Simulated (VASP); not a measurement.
InSbO2:

```
In Sb O
1.0
     4.14281    0.00000    0.00000
     0.00000    4.14281    0.00000
     0.00000    0.00000    3.93069
In Sb O
1 1 2
Direct
  0.00000 0.00000 0.00000
  0.50000 0.50000 0.00000
  0.00000 0.50000 0.50000
  0.50000 0.00000 0.50000
```

The cell was built by a generator and needn't be a form met in nature.

- Program: VASP 6.6.1
- Task: relaxation of cell and atoms
- Functional: PBE
- Potentials or basis: VASP PAW PBE potentials, release 64 (In_d, Sb, O)
- Cutoff: 520 eV
- k mesh: 4 × 4 × 4
- Occupations: gaussian, width 0.15 eV
- Spin: no spin polarisation

At the start: pressure -7.6 GPa; volume 16.87 Å³/atom.

Question: Where does the relaxation end?

Answer: Over 7 steps the energy falls by 379.0 meV/atom and the volume is 14.85 Å³/atom (-11.9 %); space group P4/mmm (No. 123, to 0.05 Å).

The path:
```tsv
step	energy change (eV)	largest force (eV/Å)	pressure (GPa)	volume (Å³)
1	0.0000	0.0000	-7.60	67.46
2	-1.4176	0.0000	0.87	59.23
3	-1.4586	0.0000	2.24	58.20
4	-1.4499	0.0000	6.61	56.11
5	-1.4747	0.0000	4.76	57.19
6	-1.5081	0.0000	-2.09	60.47
7	-1.5160	0.0000	-0.02	59.40
```

Final structure:
```yaml
crystal:
  lattice:
    - [4.33534, 0.00000, 0.00000]
    - [0.00000, 4.33534, 0.00000]
    - [0.00000, 0.00000, 3.16045]
  atoms:
    - { symbol: In, position: [0.00000, 0.00000, 0.00000] }
    - { symbol: Sb, position: [0.50000, 0.50000, 0.00000] }
    - { symbol: O, position: [0.00000, 0.50000, 0.50000] }
    - { symbol: O, position: [0.50000, 0.00000, 0.50000] }
```

Caveat: the k mesh is coarse (spacing up to 0.40 Å⁻¹), so the values aren't converged; the relaxation stopped at a loose force limit of 0.08 eV/Å, so its end isn't a converged minimum.

Run time: the PBE cell relaxation behind this (4 atoms in its input) needed 57 s of wall time on one MPI rank of AMD EPYC 7R13 (Zen 3). Launch command: `mpirun -np 1 vasp_std > vasp.out`. The host was shared, so the time is rough.
